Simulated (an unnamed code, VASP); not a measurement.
## Ag: VASP beside the unnamed code

Aim: how closely do two programs agree when they are given the same cell, functional and k mesh? The structure shown is the end of the unnamed-code relaxation below.

Program: the unnamed code. Level of theory: plane waves, with VASP 6.6.1 beside it; PBEsol. Results are calculated unless marked as measured.

## 1. The structure

Symmetry: R-3m, No. 166, trigonal system. The conventional cell has a = 2.838 Å, b = 2.838 Å, c = 7.104 Å, α = 90.00°, β = 90.00°, γ = 120.00°. Nearest to Ag lie 12 Ag at 2.84 to 2.88 Å.

## 2. The unnamed code: relaxation, PBEsol

The unnamed code runs on its PAW soft_1 files.

This run makes the geometry at which the two programs are then compared.

The input, input.yaml:

```yaml
crystal:
  lattice:
    - [2.83830129, 0.0, 0.0]
    - [-1.419150645, 2.4580410207, 0.0]
    - [0.0, 0.0, 7.064752702]
  atoms:
    - { symbol: Ag, position: [0.0, 0.0, 0.0] }
    - { symbol: Ag, position: [0.3333333, 0.6666667, 0.3333333] }
    - { symbol: Ag, position: [0.6666667, 0.3333333, 0.6666667] }
kpoints:
  mp_grid: { grid: [17, 17, 6] }
scf:
  occupations: { method: fermi_dirac, width: 0.05 }
hamiltonian:
  xc: pbesol
  pseudopotentials: { kind: paw, paw: { folder: soft_1 }, xc_functional: pbe }
basis:
  ecutwfc: 600
output:
  forces: true
  stress: true
relax:
  f_tol: 0.005
  max_steps: 70
  cell: { stress_tol: 0.02, p_target: 0, fix: [a, b, alpha, beta, gamma] }
```

The run is started by

```sh
$ dft run input.yaml --threads 4 --pin off --max-ram 10240MiB --backend cpu --events-out ev --progress --plain --runs-dir out
```

Numbers of over 12 decimals in the logs are rounded to 6 here.

The log of the run:

```text
Engine: dft, aarch64-unknown-linux-gnu
Pseudopotentials: kind: paw
Pseudopotential: Ag, paw, valence charge 19, recommended cutoff 420 eV (normal), soft_1/Ag.paw
Functional definition: PBEsol
  exchange = pbesol_x
  correlation = pbesol_c
Crystal: 3 atoms, lattice volume = 49.288 Å³
Basis set: ecut = 600 eV, 1649 PW (Γ), exchange–correlation on 48×48×120 points (8 copies of the dense FFT grid, shifted against one another)
Bands: 35, of which v1, the nominal top of the filled ones, is band 29 counted from 1 (28 counted from 0)
Symmetry: 36 space group operations
Space group: R-3m (ITA 166), of the structure as read, at distance tolerance 3.7e-5 Å
k-points: 180 of 1734
Non-local potential: Ag, projectors of the file, l = 0: 3, l = 1: 2, l = 2: 2, l = 3: 1
PAW form: soft (Blöchl's): semilocal exchange-correlation on the pseudo side does not see the compensation charge
PAW frozen core: Ag, regenerated for the run's functional, and the local potential with it (the file was generated under x = pbe(κ = 0.804, μ = 0.219515), c = pbe(β = 0.066725))
PAW one-centre angular grid: Ag, 590 points (default); XC on 64 Gauss nodes
Initial density: superposition of atomic densities (chi_scale 0.1, normalization cell)
Initial wavefunctions: pseudopotential atomic-orbital guess
Functional: x = pbesol(κ = 0.804, μ = 0.123457), c = pbesol(β = 0.046)
SCF iter   1: F=—  HF=-22567.960059 eV  |F-HF|=—  |Δ(HF+E_count)|=         —  Δρ=8.57e-2  dr2=3.77e0  ethr=3.10e-3  ⟨swp⟩=5.2  Hψ=21505  notcnv=0  defer=27
preconditioner: auto → Kerker (q_TF=auto, 2.795 Å⁻¹)  [metal: Δε(μ)=0.041 eV  Ē_g=11.411 eV  σ=0.050 eV  W_gap=0.20  n_scr=24 (ndim 8)  ℏωp=30.4 eV  f_vac=0.000  D(μ)=0.85/eV (n_scr^D=2)]
SCF iter   2: F=—  HF=-22567.036974 eV  |F-HF|=—  |Δ(HF+E_count)|=   9.23e-1  Δρ=2.86e-2  dr2=4.22e-1  ethr=3.10e-3  ⟨swp⟩=2.1  Hψ=11312  notcnv=0  defer=275
SCF iter   3: F=—  HF=-22566.916729 eV  |F-HF|=—  |Δ(HF+E_count)|=   1.20e-1  Δρ=1.10e-2  dr2=4.59e-2  ethr=7.41e-4  ⟨swp⟩=2.1  Hψ=9345  notcnv=0  defer=275
SCF iter   4: F=—  HF=-22566.911854 eV  |F-HF|=—  |Δ(HF+E_count)|=   4.87e-3  Δρ=2.59e-3  dr2=1.62e-3  ethr=8.06e-5  ⟨swp⟩=2.2  Hψ=10494  notcnv=0  defer=276
SCF iter   5: F=—  HF=-22566.912080 eV  |F-HF|=—  |Δ(HF+E_count)|=   2.25e-4  Δρ=3.74e-4  dr2=6.75e-5  ethr=2.85e-6  ⟨swp⟩=2.4  Hψ=11445  notcnv=0  defer=276
SCF iter   6: F=—  HF=-22566.912097 eV  |F-HF|=—  |Δ(HF+E_count)|=   1.75e-5  Δρ=7.33e-5  dr2=2.34e-6  ethr=1.18e-7  ⟨swp⟩=2.1  Hψ=9071  notcnv=0  defer=276
SCF iter   7: F=—  HF=-22566.912097 eV  |F-HF|=—  |Δ(HF+E_count)|=   1.03e-7  Δρ=2.23e-5  dr2=2.05e-7  ethr=4.10e-9  ⟨swp⟩=1.0  Hψ=6023  notcnv=0  defer=276
SCF iter   8: F=-22566.912097 eV  HF=-22566.912097 eV  |F-HF|=2.47e-10  |Δ(HF+E_count)|=   1.06e-8  Δρ=2.77e-6  dr2=2.57e-9  ethr=1.75e-10  ⟨swp⟩=3.9  Hψ=18535  notcnv=0
SCF 1 converged in 8 iterations: F = -22566.912097 eV  dr2 = 2.57e-9
  greatest PAW one-centre occupation: 1.001 electrons in one spin orbital (limit 2), on the Ag atom at site 2 (counted from 0), in its partial waves of l = 0
relax step   1: F+E_penalty+E_count = -22566.91209714 eV  Δ(F+E_penalty+E_count) = +0.000e0 eV  max|allowed force component| = 5.013e-27 eV/Å  Δτ_max = 0.0000 Å  P = +1.645 GPa  Ω = 49.288 Å³  fix = [a, b, alpha, beta, gamma]  reactions: a +1.918, b +1.918 GPa  (8 SCF iters, dr2 threshold 1.00e-7 eV, accepted)
[...]
relax step   2: F+E_penalty+E_count = -22566.91287354 eV  Δ(F+E_penalty+E_count) = -7.764e-4 eV  max|allowed force component| = 5.516e-27 eV/Å  Δτ_max = 0.0000 Å  P = +0.726 GPa  Ω = 49.671 Å³  energy of the carried Pulay correction = -2.413e-5 eV  fix = [a, b, alpha, beta, gamma]  reactions: a +1.298, b +1.298 GPa  (5 SCF iters, dr2 threshold 3.00e-7 eV, accepted)
[...]
relax step   3: F+E_penalty+E_count = -22566.91302108 eV  Δ(F+E_penalty+E_count) = -1.475e-4 eV  max|allowed force component| = 9.316e-27 eV/Å  Δτ_max = 0.0000 Å  P = +0.973 GPa  Ω = 49.565 Å³  energy of the carried Pulay correction = -1.748e-5 eV  fix = [a, b, alpha, beta, gamma]  reactions: a +1.463, b +1.463 GPa  (4 SCF iters, dr2 threshold 3.00e-7 eV, accepted)
[...]
relax step   4: F+E_penalty+E_count = -22566.91303909 eV  Δ(F+E_penalty+E_count) = -1.801e-5 eV  max|allowed force component| = 2.301e-29 eV/Å  Δτ_max = 0.0000 Å  P = +0.973 GPa  Ω = 49.565 Å³  fix = [a, b, alpha, beta, gamma]  reactions: a +1.463, b +1.463 GPa  stress off target by 5.82e-3 GPa on what of the cell is left free  SCF on the basis re-selected at this cell (its energy is not comparable with the rows above)  (5 SCF iters)
basis re-selected at this cell: Δ(F+E_penalty+E_count) = -1.801e-5 eV, ΔP = -0.000 GPa vs the last step (what re-selecting the basis moved, of the pressure what is left beyond the Pulay correction that the steps carried, after the strain that the cell walked since its last selection, with what the two solves' SCF thresholds leave and, on support functions, any second-order correction that the steps lacked; it is no m [...]
SCF converged after 5 iterations
Free energy (F): -22566.913039 eV
Harris-Foulkes:  -22566.913039 eV  (|F-HF|=7.28e-12)
Internal energy: -22566.905966 eV  (E = F + TS)
E sigma→0 (E₀):  -22566.909502 eV
Entropy (-TS):   -0.007073 eV (-2.358 meV/atom)
Fermi energy:    17.818448 eV
--- Per-component energies (eV) ---
  E_band       = -681.191064
  E_kinetic    = 1403.336498
  E_local      = -6104.406637  (includes V_loc(G=0)·N_el)
  E_nonlocal   = 103.486446
  E_hartree    = 3009.192649
  E_xc         = -474.812869
  E_vxc        = -603.527059  (∫ρ·V_xc dr)
  E_paw        = -11662.845482  (= ΣΔE_a)
  E_vpaw       = -1498.465722  (= ΣTr[D̂ρ^β])
  E_aug_tail   = 0.000214  (compensation charges beyond the density's cutoff)
  E_ewald      = -8841.825005
  E_core_change = 0.968220  (= ΣΔE_core)
  E_smearing   = -0.007073  (= −TS)
  E_closure    = 0.000000  (closes the sum)
  Σ components = -22566.913039   (vs F -22566.913039, Δ=0.00e0)
--- Forces (eV/Å), atoms counted from 1 ---
  atom   1  Ag    -0.00000000    -0.00000000     0.00000000
  atom   2  Ag     0.00000000     0.00000000     0.00000000
  atom   3  Ag    -0.00000000    -0.00000000     0.00000000
  max |Σ_I F_I| component: 1.23e-28 eV/Å
--- Stress (GPa, compression-positive) ---
        1.462842      -0.000000      -0.000000
       -0.000000       1.462842      -0.000000
       -0.000000      -0.000000      -0.005822
  P = ⅓ Tr σ = 0.9733 GPa (9.733 kbar)
--- Relaxed structure (3 steps of the walk, 3 accepted, 1 SCFs on fresh bases) ---
  F+E_penalty+E_count = -22566.91303909 eV   max|allowed force component| = 2.301e-29 eV/Å   (the final SCF, on the basis selected at the relaxed cell)
  cell:  # Å, volume = 49.5654 Å³
    - [2.838301, 0, 0]
    - [-1.419151, 2.458041, 0]
    - [0, 0, 7.104460]
  atoms:
    - { symbol: Ag, position: [0, 0, 0] }
    - { symbol: Ag, position: [0.333333, 0.666667, 0.333333] }
    - { symbol: Ag, position: [0.666667, 0.333333, 0.666667] }
```

Run time: 14 s. Hardware: 4 threads of Arm Neoverse V2, shared host; peak memory 0.64 GiB.

Reading the cycles: dr2 is the Hartree energy of the density residual (eV), the measure of convergence; HF is the Harris–Foulkes estimate of the energy, which meets the free energy F at convergence.

## 3. VASP: single point, PBEsol, pair 1

The same cell, functional, mesh and smearing now go to VASP, with its own data sets.

Lines of VASP's logs that name or quote its potential files are left out.

The input, INCAR:

```
SYSTEM = Ag
PREC = Accurate
ENCUT = 500
EDIFF = 1E-06
NELM = 120
ISMEAR = -1
SIGMA = 0.05
LREAL = .FALSE.
ALGO = Normal
GGA = PS
NBANDS = 22
LASPH = .TRUE.
LORBIT = 11
LWAVE = .FALSE.
LCHARG = .FALSE.
ISIF = 2
GGA_COMPAT = .FALSE.
KPAR = 2
```

The input, POSCAR:

```
Ag
1.0
    2.8383012900      0.0000000000      0.0000000000
   -1.4191506450      2.4580410207      0.0000000000
    0.0000000000      0.0000000000      7.1044601076
Ag
3
Direct
    1.0000000000      0.0000000000      0.0000000000
    0.3333333333      0.6666666667      0.3333333333
    0.6666666667      0.3333333333      0.6666666667
```

The input, KPOINTS:

```
Automatic mesh
0
Gamma
17 17 6
0 0 0
```

Potentials, in the order of the species: Ag (PBE family, release 64).

The run is started by

```sh
$ mpirun -np 2 vasp_std
```

The log of the run:

```text
[banner, memory and clock lines left out]
running    2 mpi-ranks, on    1 nodes
 distrk:  each k-point on    1 cores,    2 groups
 distr:  one band on    1 cores,    1 groups

 POSCAR found type information on POSCAR Ag
 POSCAR found :  1 types and       3 ions
|                                                                             |
|               ----> ADVICE to this user running VASP <----                  |
|                                                                             |
|     You enforced a specific xc type in the INCAR file but a different       |
|     [... a line on the potential file left out ...]
|     I HOPE YOU KNOW WHAT YOU ARE DOING!                                     |
|                                                                             |

 LDA part: xc-table for (Slater+PW92), standard interpolation
 POSCAR, INCAR and KPOINTS ok, starting setup
 FFT: planning ... GRIDC
 FFT: planning ... GRID_SOFT
 FFT: planning ... GRID
 WAVECAR not read
 entering main loop
       N       E                     dE             d eps       ncg     rms          rms(c)
DAV:   1     0.207188082440E+03    0.20719E+03   -0.16388E+04  7952   0.142E+03
DAV:   2    -0.741850466943E+01   -0.21461E+03   -0.20155E+03  8082   0.325E+02
DAV:   3    -0.109982695340E+02   -0.35798E+01   -0.35608E+01  9408   0.492E+01
DAV:   4    -0.110125211511E+02   -0.14252E-01   -0.14250E-01  8748   0.295E+00
DAV:   5    -0.110126461189E+02   -0.12497E-03   -0.12497E-03  9450   0.304E-01    0.104E+01
DAV:   6    -0.996885995108E+01    0.10438E+01   -0.32174E+00  8352   0.171E+01    0.616E+00
DAV:   7    -0.993408890826E+01    0.34771E-01   -0.43299E-02  8982   0.165E+00    0.334E+00
DAV:   8    -0.992227917372E+01    0.11810E-01   -0.21974E-03  8766   0.374E-01    0.200E-01
DAV:   9    -0.992229012779E+01   -0.10954E-04   -0.32811E-05  9510   0.452E-02    0.231E-02
DAV:  10    -0.992230380446E+01   -0.13677E-04   -0.52860E-06  8856   0.216E-02    0.100E-02
DAV:  11    -0.992230317093E+01    0.63353E-06   -0.87863E-08  5322   0.204E-03
   1 F= -.99223032E+01 E0= -.99187448E+01  d E =-.711674E-02
```

From OUTCAR (step 3):

```text
ion  position               nearest neighbor table
   1  0.000  0.000  0.000-   2 2.88   3 2.88   2 2.88   3 2.88   3 2.88   2 2.88
   2  0.333  0.667  0.333-   1 2.88   1 2.88   1 2.88   3 2.88   3 2.88   3 2.88
   3  0.667  0.333  0.667-   1 2.88   1 2.88   1 2.88   2 2.88   2 2.88   2 2.88

  LATTYP: Found a hexagonal cell.
 ALAT       =     2.8383012900
 C/A-ratio  =     2.5030676386

 Subroutine GETGRP returns: Found 12 space group operations
 (whereof 12 operations were pure point group operations)

The static configuration has the point symmetry D_3d.

 Found    180 irreducible k-points:

   k-points           NKPTS =    180   k-points in BZ     NKDIM =    180   number of bands    NBANDS=     22

   dimension x,y,z NGX =    24 NGY =   24 NGZ =   54
   dimension x,y,z NGXF=    48 NGYF=   48 NGZF=  108

   ENCUT  =  500.0 eV  36.75 Ry    6.06 a.u.   5.17  5.17 12.95*2*pi/ulx,y,z

   NELECT =      33.0000    total number of electrons

 k-points in reciprocal lattice and weights: Automatic mesh
   0.00000000  0.00000000  0.00000000       0.001
   0.05882353  0.00000000  0.00000000       0.003
   0.11764706  0.00000000  0.00000000       0.003
   0.17647059  0.00000000  0.00000000       0.003
   0.23529412  0.00000000  0.00000000       0.003
   0.29411765 -0.00000000  0.00000000       0.003
   0.35294118 -0.00000000  0.00000000       0.003
   0.41176471  0.00000000  0.00000000       0.003
   0.47058824  0.00000000  0.00000000       0.003
[...]
0.29411765  0.29411765  0.50000000       0.003
   0.35294118  0.29411765  0.50000000       0.003

 average (electrostatic) potential at core
       1 -70.3813       2 -70.3813       3 -70.3813

 E-fermi :   8.7193

 k-point     1 :       0.0000    0.0000    0.0000
  band No.  band energies     occupation
    ...
     14       5.1351      2.00000
     15       5.3509      2.00000
     16       5.3509      2.00000
     17       5.3509      2.00000
     18       5.3509      2.00000
     19      16.4190      0.00000
     20      16.4190      0.00000
     21      24.7024      0.00000
     22      24.8760      0.00000

 k-point     2 :       0.0588    0.0000    0.0000
  band No.  band energies     occupation
    ...
     14       4.8973      2.00000
     15       5.2166      2.00000
     16       5.4685      2.00000
     17       5.7497      2.00000
     18       5.8958      2.00000
     19      16.4851      0.00000
     20      16.4896      0.00000
     21      24.6299      0.00000
     22      24.7642      0.00000

 k-point     3 :       0.1176    0.0000    0.0000
  band No.  band energies     occupation
    ...
     14       4.9081      2.00000
     15       5.0742      2.00000
     16       5.5653      2.00000
     17       6.2771      2.00000
     18       6.5344      2.00000
     19      16.6754      0.00000
     20      16.7110      0.00000
     21      23.2371      0.00000
     22      24.6400      0.00000

  Total        0.3901700      0.3901700     -0.0555132      0.0000000      0.0000000      0.0000000
  in kB       12.6120533     12.6120533     -1.7944365      0.0000000      0.0000000      0.0000000
  external PRESSURE =       7.8098900 kB  Pullay stress =       0.0000000 kB

  energy-cutoff  :      500.00
  volume of cell :       49.57
      direct lattice vectors                 reciprocal lattice vectors
     2.838301290  0.000000000  0.000000000     0.352323414  0.203414018  0.000000000
    -1.419150645  2.458041021  0.000000000     0.000000000  0.406828036  0.000000000
     0.000000000  0.000000000  7.104460108     0.000000000  0.000000000  0.140756649

 POSITION                                       TOTAL-FORCE (eV/Angst)
 -----------------------------------------------------------------------------------
      0.00000      0.00000      0.00000         0.000000      0.000000     -0.000000
     -0.00000      1.63869      2.36815        -0.000000      0.000000     -0.000000
      1.41915      0.81935      4.73631        -0.000000     -0.000000      0.000000
 -----------------------------------------------------------------------------------
    total drift:                               -0.000000      0.000000      0.000000

  FREE ENERGIE OF THE ION-ELECTRON SYSTEM (eV)
  ---------------------------------------------------
  free  energy   TOTEN  =        -9.9223031709 eV

  energy  without entropy=       -9.9151864321  energy(sigma->0) =       -9.91874480

 total charge
# of ion       s       p       d       tot
------------------------------------------
    1        0.427   0.324   9.146   9.898
    2        0.427   0.324   9.146   9.898
    3        0.427   0.324   9.146   9.898
--------------------------------------------------
tot          1.282   0.973  27.438  29.693

[... 3 further parts left out ...]
```

The run ends at a pressure of 0.78 GPa.

## 4. Side by side

Known differences besides the potentials themselves: the data sets hold 57 valence electrons in the unnamed code (on its PAW soft_1 files) and 33 in VASP; the cutoff is 600 eV in the unnamed code and 500 eV in VASP; the unnamed code makes its cores anew for this functional, VASP keeps those of its PBE data sets; the unnamed code's pressure holds a Pulay correction, VASP's none. Total energies have different zeros and are not compared.

Compared:

| quantity | unnamed code | VASP | difference |
| --- | --- | --- | --- |
| pressure (GPa) | 0.97 | 0.78 | +0.19 |

## 5. The unnamed code: relaxation, PBEsol

This run makes the geometry at which the two programs are then compared. The cell compared in this pair holds 50.13 Å³, against 49.57 Å³ for the pair before.

The structure compared here is the end of the unnamed-code relaxation.

Edit input.yaml of step 2 so:

```diff
@@ -2,5 +2,5 @@
   lattice:
-    - [2.83830129, 0.0, 0.0]
-    - [-1.419150645, 2.4580410207, 0.0]
-    - [0.0, 0.0, 7.064752702]
+    - [2.866971, 0.0, 0.0]
+    - [-1.4334855, 2.4828697179, 0.0]
+    - [0.0, 0.0, 7.022617]
   atoms:
```

The run is started by

```sh
$ dft run input.yaml --threads 4 --pin off --max-ram 10240MiB --backend cpu --events-out ev --progress --plain --runs-dir out
```

The log of the run:

```text
[...]
Crystal: 3 atoms, lattice volume = 49.989 Å³
Basis set: ecut = 600 eV, 1661 PW (Γ), exchange–correlation on 48×48×120 points (8 copies of the dense FFT grid, shifted against one another)
Bands: 35, of which v1, the nominal top of the filled ones, is band 29 counted from 1 (28 counted from 0)
Symmetry: 36 space group operations
[...]
k-points: 180 of 1734
[...]
-0.000000      -0.000000      -0.001119
  P = ⅓ Tr σ = -0.4738 GPa (-4.738 kbar)
--- Relaxed structure (3 steps of the walk, 3 accepted, 1 SCFs on fresh bases) ---
[...]
cell:  # Å, volume = 50.1311 Å³
    - [2.866971, 0, 0]
    - [-1.433485, 2.482870, 0]
    - [0, 0, 7.042550]
  atoms:
    - { symbol: Ag, position: [0, 0, 0] }
    - { symbol: Ag, position: [0.333333, 0.666667, 0.333333] }
    - { symbol: Ag, position: [0.666667, 0.333333, 0.666667] }
[key lines of the parts left out:]
SCF converged after 4 iterations
Free energy (F): -22566.915059 eV
Fermi energy:    17.544315 eV
```

Wall time 14 s (4 threads of Arm Neoverse V2, shared host); peak memory 0.64 GiB.

## 6. VASP: single point, PBEsol, pair 2

The same cell, functional, mesh and smearing now go to VASP, with its own data sets.

INCAR is that of step 3.

The input, POSCAR:

```
Ag
1.0
    2.8669710000      0.0000000000      0.0000000000
   -1.4334855000      2.4828697179      0.0000000000
    0.0000000000      0.0000000000      7.0425503098
Ag
3
Direct
    0.0000000000      1.0000000000      0.0000000000
    0.3333333333      0.6666666667      0.3333333333
    0.6666666667      0.3333333333      0.6666666667
```

KPOINTS is that of step 3.

The run is started by

```sh
$ mpirun -np 2 vasp_std
```

The log of the run:

```text
[banner, memory and clock lines left out]
running    2 mpi-ranks, on    1 nodes
[...]
[... a notice as in an earlier step ...]

 LDA part: xc-table for (Slater+PW92), standard interpolation
 POSCAR, INCAR and KPOINTS ok, starting setup
[...]
entering main loop
       N       E                     dE             d eps       ncg     rms          rms(c)
DAV:   1     0.205091943401E+03    0.20509E+03   -0.16370E+04  7968   0.141E+03
DAV:   2    -0.749484022639E+01   -0.21259E+03   -0.19994E+03  8088   0.324E+02
DAV:   3    -0.109917668088E+02   -0.34969E+01   -0.34818E+01  9336   0.485E+01
DAV:   4    -0.110053517645E+02   -0.13585E-01   -0.13584E-01  8760   0.288E+00
[...]
DAV:   9    -0.992379606864E+01   -0.11638E-04   -0.34448E-05  9516   0.461E-02    0.227E-02
DAV:  10    -0.992380951154E+01   -0.13443E-04   -0.52628E-06  8804   0.217E-02    0.895E-03
DAV:  11    -0.992380900749E+01    0.50405E-06   -0.90438E-08  5310   0.203E-03
   1 F= -.99238090E+01 E0= -.99192519E+01  d E =-.911426E-02
```

(Part 1 of 2 ends here.)

[Lines on the potential files, build, host, timing and source positions are cut from VASP's logs without a mark.]

[Logs are printed without paths, hosts, clocks, repeated set-up lines and the standing remarks that a program may print on its own settings, such as how far it seeks lower states.]

[Hosts, paths, dates, database ids (printed as entryN), source tags and the programs' standing remarks are cut or masked in the printed files.]

[VASP runs that did not converge can be left out without a line of their own.]
